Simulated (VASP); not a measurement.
Calculation: PBE GGA, VASP's PBE PAW potentials (set 64) (plane waves; VASP 6.6.1).

The input files of a VASP run:

POSCAR:
```
SrCl2(110) slab
1.0
  4.9768357623   0.0000000000   0.0000000000
  0.0000000000   7.0383091072   0.0000000000
  0.0000000000   0.0000000000  25.0789786373
Sr Cl
4 8
Cart
  0.0000000000   0.0000000000   8.8068595332
  2.4884178812   3.5191545536  11.2952710305
  0.0000000000   0.0000000000  13.7837076068
  2.4884178812   3.5191545536  16.2721191041
  2.4884178812   1.7595772768   8.8068595332
  0.0000000000   1.7595772768  11.2952710305
  0.0000000000   5.2787318304  11.2952710305
  2.4884178812   5.2787318304   8.8068595332
  2.4884178812   1.7595772768  13.7837076068
  0.0000000000   1.7595772768  16.2721191041
  0.0000000000   5.2787318304  16.2721191041
  2.4884178812   5.2787318304  13.7837076068
```

INCAR:
```
LCHARG=.FALSE.
NELM=100   # most electronic steps
LWAVE=.TRUE.
ALGO=Normal
ENCUT=400
PREC=Normal
EDIFFG=-0.03   # ionic stop
IDIPOL=3
LDIPOL=.TRUE.
DIPOL=0.5 0.5 0.5
LMAXMIX=4   # l cut-off of mixed one-centre charges
ISIF=2
ISMEAR=0   # Gaussian
EDIFF=1E-5   # SCF stop (eV)
SIGMA=0.05   # width (eV)
SYSTEM=SrCl2(110) slab
IBRION=2   # conjugate gradients
LASPH=.TRUE.
LREAL=.FALSE.
NELMIN=4
GGA=PE   # PBE
NSW=50   # most ionic steps
```

**KPOINTS**
```
Automatic mesh
0
Gamma
4 3 1
0 0 0
```

POTCAR, in this order: Sr_sv Cl (PBE.64 set). Program: vasp_std.

The resulting files:

File OSZICAR:
```
...
DAV:  14    -0.496611719402E+02   -0.80602E-03   -0.84620E-05   872   0.350E-02    0.309E-02
DAV:  15    -0.496627006618E+02   -0.15287E-02   -0.30053E-04   703   0.481E-02    0.300E-02
DAV:  16    -0.496627813370E+02   -0.80675E-04   -0.12333E-05   552   0.162E-02    0.202E-02
DAV:  17    -0.496634278720E+02   -0.64654E-03   -0.13822E-04   678   0.358E-02    0.325E-02
DAV:  18    -0.496634676602E+02   -0.39788E-04   -0.96208E-06   527   0.134E-02    0.254E-02
DAV:  19    -0.496635527247E+02   -0.85064E-04   -0.26240E-05   582   0.155E-02    0.816E-03
DAV:  20    -0.496636174503E+02   -0.64726E-04   -0.80135E-06   535   0.942E-03    0.281E-03
DAV:  21    -0.496636989022E+02   -0.81452E-04   -0.11391E-05   527   0.108E-02    0.956E-03
DAV:  22    -0.496637731781E+02   -0.74276E-04   -0.77423E-06   500   0.885E-03    0.210E-03
DAV:  23    -0.496638051107E+02   -0.31933E-04   -0.49003E-06   503   0.587E-03    0.488E-03
DAV:  24    -0.496638222858E+02   -0.17175E-04   -0.13266E-06   503   0.366E-03    0.187E-03
DAV:  25    -0.496638338761E+02   -0.11590E-04   -0.16345E-06   494   0.362E-03    0.344E-03
DAV:  26    -0.496638378824E+02   -0.40063E-05   -0.56958E-07   501   0.292E-03
   1 F= -.49663838E+02 E0= -.49663838E+02  d E =-.496638E+02
       N       E                     dE             d eps       ncg     rms          rms(c)
DAV:   1    -0.497486479530E+02   -0.84814E-01   -0.11874E+01   684   0.116E+01    0.171E+00
DAV:   2    -0.497788995724E+02   -0.30252E-01   -0.43453E-01   747   0.247E+00    0.954E-01
DAV:   3    -0.497785636358E+02    0.33594E-03   -0.20797E-02  1016   0.401E-01    0.527E-01
DAV:   4    -0.497777146405E+02    0.84900E-03   -0.45982E-03   807   0.262E-01    0.207E-01
DAV:   5    -0.497779657115E+02   -0.25107E-03   -0.17232E-03   960   0.148E-01    0.674E-02
DAV:   6    -0.497781736819E+02   -0.20797E-03   -0.19923E-04   950   0.495E-02    0.352E-02
DAV:   7    -0.497784185074E+02   -0.24483E-03   -0.10078E-04   718   0.377E-02    0.174E-02
DAV:   8    -0.497786564106E+02   -0.23790E-03   -0.92875E-05   774   0.311E-02    0.121E-02
DAV:   9    -0.497788789915E+02   -0.22258E-03   -0.71491E-05   639   0.274E-02    0.110E-02
DAV:  10    -0.497789274729E+02   -0.48481E-04   -0.14725E-05   560   0.120E-02    0.719E-03
DAV:  11    -0.497789441134E+02   -0.16641E-04   -0.21054E-06   495   0.494E-03    0.481E-03
DAV:  12    -0.497790538779E+02   -0.10976E-03   -0.26510E-05   613   0.104E-02    0.545E-03
DAV:  13    -0.497790540381E+02   -0.16016E-06   -0.10578E-06   503   0.381E-03
   2 F= -.49779054E+02 E0= -.49779054E+02  d E =-.115216E+00
       N       E                     dE             d eps       ncg     rms          rms(c)
DAV:   1    -0.496385514042E+02    0.14050E+00   -0.10909E+02   684   0.352E+01    0.548E+00
DAV:   2    -0.499414923567E+02   -0.30294E+00   -0.41711E+00   731   0.770E+00    0.322E+00
DAV:   3    -0.499322558149E+02    0.92365E-02   -0.16008E-01  1024   0.125E+00    0.180E+00
DAV:   4    -0.499210734766E+02    0.11182E-01   -0.44587E-02   808   0.901E-01    0.684E-01
DAV:   5    -0.499220874611E+02   -0.10140E-02   -0.16792E-02   960   0.566E-01    0.215E-01
DAV:   6    -0.499226992662E+02   -0.61181E-03   -0.21325E-03   992   0.181E-01    0.116E-01
DAV:   7    -0.499234289044E+02   -0.72964E-03   -0.87350E-04   784   0.126E-01    0.536E-02
DAV:   8    -0.499241264614E+02   -0.69756E-03   -0.54084E-04   896   0.768E-02    0.358E-02
DAV:   9    -0.499249484090E+02   -0.82195E-03   -0.42405E-04   784   0.772E-02    0.371E-02
DAV:  10    -0.499252302963E+02   -0.28189E-03   -0.16610E-04   744   0.383E-02    0.223E-02
DAV:  11    -0.499252753753E+02   -0.45079E-04   -0.79498E-06   512   0.109E-02    0.157E-02
DAV:  12    -0.499256055385E+02   -0.33016E-03   -0.97901E-05   639   0.222E-02    0.982E-03
DAV:  13    -0.499256541524E+02   -0.48614E-04   -0.57555E-06   544   0.751E-03    0.689E-03
DAV:  14    -0.499257263614E+02   -0.72209E-04   -0.12159E-05   564   0.954E-03    0.474E-03
DAV:  15    -0.499257766284E+02   -0.50267E-04   -0.87042E-06   567   0.746E-03    0.377E-03
DAV:  16    -0.499257828113E+02   -0.61829E-05   -0.15621E-06   494   0.369E-03
   3 F= -.49925783E+02 E0= -.49925783E+02  d E =-.261945E+00
       N       E                     dE             d eps       ncg     rms          rms(c)
DAV:   1    -0.499473214378E+02   -0.21545E-01   -0.11728E+01   684   0.122E+01    0.138E+00
DAV:   2    -0.499742907711E+02   -0.26969E-01   -0.39726E-01   730   0.254E+00    0.706E-01
DAV:   3    -0.499754138852E+02   -0.11231E-02   -0.22940E-02  1007   0.395E-01    0.421E-01
DAV:   4    -0.499752502286E+02    0.16366E-03   -0.21568E-03   846   0.188E-01    0.180E-01
DAV:   5    -0.499753659731E+02   -0.11574E-03   -0.58179E-04   960   0.917E-02    0.452E-02
DAV:   6    -0.499753865078E+02   -0.20535E-04   -0.75981E-05   768   0.299E-02    0.243E-02
DAV:   7    -0.499754179173E+02   -0.31410E-04   -0.19176E-05   600   0.164E-02    0.770E-03
DAV:   8    -0.499754416439E+02   -0.23727E-04   -0.79996E-06   502   0.978E-03    0.598E-03
DAV:   9    -0.499754627044E+02   -0.21061E-04   -0.51107E-06   520   0.796E-03    0.350E-03
DAV:  10    -0.499754707290E+02   -0.80245E-05   -0.20535E-06   501   0.452E-03
   4 F= -.49975471E+02 E0= -.49975471E+02  d E =-.496879E-01
       N       E                     dE             d eps       ncg     rms          rms(c)
DAV:   1    -0.497663541163E+02    0.20911E+00   -0.10593E+02   684   0.367E+01    0.426E+00
DAV:   2    -0.500410070539E+02   -0.27465E+00   -0.38951E+00   738   0.783E+00    0.219E+00
DAV:   3    -0.500522873609E+02   -0.11280E-01   -0.21735E-01  1072   0.124E+00    0.132E+00
DAV:   4    -0.500506580515E+02    0.16293E-02   -0.17923E-02   807   0.556E-01    0.592E-01
DAV:   5    -0.500516670198E+02   -0.10090E-02   -0.59228E-03  1040   0.303E-01    0.136E-01
DAV:   6    -0.500517544629E+02   -0.87443E-04   -0.75657E-04   847   0.921E-02    0.809E-02
DAV:   7    -0.500519123893E+02   -0.15793E-03   -0.18381E-04   816   0.471E-02    0.268E-02
DAV:   8    -0.500520087839E+02   -0.96395E-04   -0.46292E-05   696   0.237E-02    0.161E-02
DAV:   9    -0.500521050432E+02   -0.96259E-04   -0.35802E-05   640   0.218E-02    0.117E-02
DAV:  10    -0.500521391746E+02   -0.34131E-04   -0.74255E-06   528   0.962E-03    0.577E-03
DAV:  11    -0.500521732055E+02   -0.34031E-04   -0.72603E-06   542   0.679E-03    0.222E-03
DAV:  12    -0.500521962375E+02   -0.23032E-04   -0.57443E-06   519   0.593E-03    0.387E-03
DAV:  13    -0.500522042456E+02   -0.80081E-05   -0.26213E-06   503   0.448E-03
   5 F= -.50052204E+02 E0= -.50052204E+02  d E =-.126421E+00
       N       E                     dE             d eps       ncg     rms          rms(c)
DAV:   1    -0.500437471496E+02    0.84491E-02   -0.45412E+00   684   0.757E+00    0.859E-01
DAV:   2    -0.500540169448E+02   -0.10270E-01   -0.15292E-01   729   0.156E+00    0.442E-01
DAV:   3    -0.500544270881E+02   -0.41014E-03   -0.87996E-03  1000   0.242E-01    0.265E-01
DAV:   4    -0.500543524471E+02    0.74641E-04   -0.88004E-04   871   0.115E-01    0.111E-01
DAV:   5    -0.500543939800E+02   -0.41533E-04   -0.21737E-04   936   0.529E-02    0.281E-02
DAV:   6    -0.500543982637E+02   -0.42837E-05   -0.26995E-05   632   0.181E-02
   6 F= -.50054398E+02 E0= -.50054398E+02  d E =-.128615E+00
       N       E                     dE             d eps       ncg     rms          rms(c)
DAV:   1    -0.500532502808E+02    0.11437E-02   -0.16147E+00   686   0.450E+00    0.684E-01
DAV:   2    -0.500581595096E+02   -0.49092E-02   -0.60705E-02   717   0.988E-01    0.354E-01
DAV:   3    -0.500580167012E+02    0.14281E-03   -0.27267E-03  1079   0.158E-01    0.211E-01
DAV:   4    -0.500579346787E+02    0.82023E-04   -0.91658E-04   856   0.101E-01    0.667E-02
DAV:   5    -0.500579537396E+02   -0.19061E-04   -0.11709E-04   704   0.391E-02    0.266E-02
DAV:   6    -0.500579555452E+02   -0.18057E-05   -0.65541E-06   504   0.108E-02
   7 F= -.50057956E+02 E0= -.50057956E+02  d E =-.355728E-02
```

File OUTCAR:
```
------------------------ aborting loop because EDIFF is reached ----------------------------------------
  FORCE on cell =-STRESS in cart. coord.  units (eV):
  Direction    XX          YY          ZZ          XY          YZ          ZX
  --------------------------------------------------------------------------------------
  Total       -5.1440728      1.2338914     -0.2242851      0.0000000      0.0000000      0.0000000
  in kB       -9.3818005      2.2503809     -0.4090528      0.0000000      0.0000000      0.0000000
  external PRESSURE =      -2.5134908 kB  Pullay stress =       0.0000000 kB
  volume of cell :      878.48
      direct lattice vectors                 reciprocal lattice vectors
     4.976835762  0.000000000  0.000000000     0.200930882  0.000000000  0.000000000
     0.000000000  7.038309107  0.000000000     0.000000000  0.142079580  0.000000000
     0.000000000  0.000000000 25.078978637     0.000000000  0.000000000  0.039874032
 POSITION                                       TOTAL-FORCE (eV/Angst)
 -----------------------------------------------------------------------------------
      0.00000      0.00000      9.09140         0.000000      0.000000      0.007972
      2.48842      3.51915     11.07427         0.000000      0.000000     -0.017779
      0.00000      0.00000     14.00471         0.000000      0.000000      0.017779
      2.48842      3.51915     15.98758         0.000000      0.000000     -0.007972
      2.48842      1.69284      8.70718         0.000000      0.021334      0.009451
      0.00000      1.78626     11.35569         0.000000     -0.011725     -0.014719
      0.00000      5.25205     11.35569         0.000000      0.011725     -0.014719
      2.48842      5.34547      8.70718        -0.000000     -0.021334      0.009451
      2.48842      1.73290     13.72329         0.000000      0.011725      0.014719
      0.00000      1.82632     16.37180         0.000000     -0.021334     -0.009451
      0.00000      5.21199     16.37180         0.000000      0.021334     -0.009451
      2.48842      5.30541     13.72329         0.000000     -0.011725      0.014719
 -----------------------------------------------------------------------------------
    total drift:                                0.000000      0.000000      0.000000
  FREE ENERGIE OF THE ION-ELECTRON SYSTEM (eV)
  ---------------------------------------------------
  free  energy   TOTEN  =       -50.0579555452 eV

  energy  without entropy=      -50.0579555452  energy(sigma->0) =      -50.05795555

 reached required accuracy - stopping structural energy minimisation
```
(Selected blocks of OUTCAR.)

### CONTCAR
```
SrCl2(110) slab
   1.00000000000000
     4.9768357623000004    0.0000000000000000    0.0000000000000000
     0.0000000000000000    7.0383091071999999    0.0000000000000000
     0.0000000000000000    0.0000000000000000   25.0789786373000005
  Sr              Cl
     4     8
Direct
     0.0000000000000000    0.0000000000000000    0.3625106050637427
     0.5000000000000000    0.5000000000000000    0.4415759060437522
     0.0000000000000000    0.0000000000000000    0.5584240939562478
     0.5000000000000000    0.5000000000000000    0.6374893949362574
     0.5000000000000000    0.2405176580285493    0.3471902890837935
     0.0000000000000000    0.2537910024582311    0.4527972771501937
     0.0000000000000000    0.7462089975417686    0.4527972771501937
     0.5000000000000000    0.7594823419714507    0.3471902890837935
     0.5000000000000000    0.2462089975417689    0.5472027228498061
     0.0000000000000000    0.2594823419714507    0.6528097109162065
     0.0000000000000000    0.7405176580285493    0.6528097109162065
     0.5000000000000000    0.7537910024582314    0.5472027228498061
```

File OUTCAR:
```
 val. band max:       -3.6599341012   @ k =   0.0000   0.0000   0.0000

 cond. band min:       0.9166818932   @ k =   0.0000   0.0000   0.0000


 Fermi energy:        -3.4178779494

 k-point     1 :       0.0000    0.0000    0.0000
  band No.  band energies     occupation
      1     -37.2362      2.00000
      2     -37.2362      2.00000
      3     -37.0580      2.00000
      4     -37.0571      2.00000
      5     -19.3978      2.00000
      6     -19.3866      2.00000
      7     -19.3857      2.00000
      8     -19.3457      2.00000
      9     -19.1562      2.00000
     10     -19.1557      2.00000
     11     -19.1263      2.00000
     12     -19.1075      2.00000
     13     -19.0836      2.00000
     14     -19.0678      2.00000
     15     -19.0621      2.00000
     16     -19.0542      2.00000
     17     -17.1830      2.00000
     18     -16.8914      2.00000
     19     -16.7800      2.00000
     20     -16.6143      2.00000
     21     -16.4797      2.00000
     22     -16.4592      2.00000
     23     -16.1611      2.00000
     24     -16.1595      2.00000
     25      -6.6077      2.00000
     26      -6.2223      2.00000
     27      -5.9738      2.00000
     28      -5.9197      2.00000
     29      -5.8440      2.00000
     30      -5.8100      2.00000
     31      -5.7346      2.00000
     32      -5.7340      2.00000
     33      -5.4208      2.00000
     34      -5.3938      2.00000
     35      -5.1445      2.00000
     36      -5.1318      2.00000
     37      -4.8727      2.00000
     38      -4.8635      2.00000
     39      -4.8188      2.00000
     40      -4.5785      2.00000
     41      -4.5766      2.00000
     42      -4.5540      2.00000
     43      -4.4891      2.00000
     44      -4.4348      2.00000
     45      -4.3407      2.00000
     46      -4.3058      2.00000
     47      -3.6676      2.00000
     48      -3.6599      2.00000
     49       0.9167      0.00000
     50       1.2659      0.00000
     51       1.6929      0.00000
...
```

The cell is a thin slab with vacuum, built from SrCl2 (fluorite): (110) face.
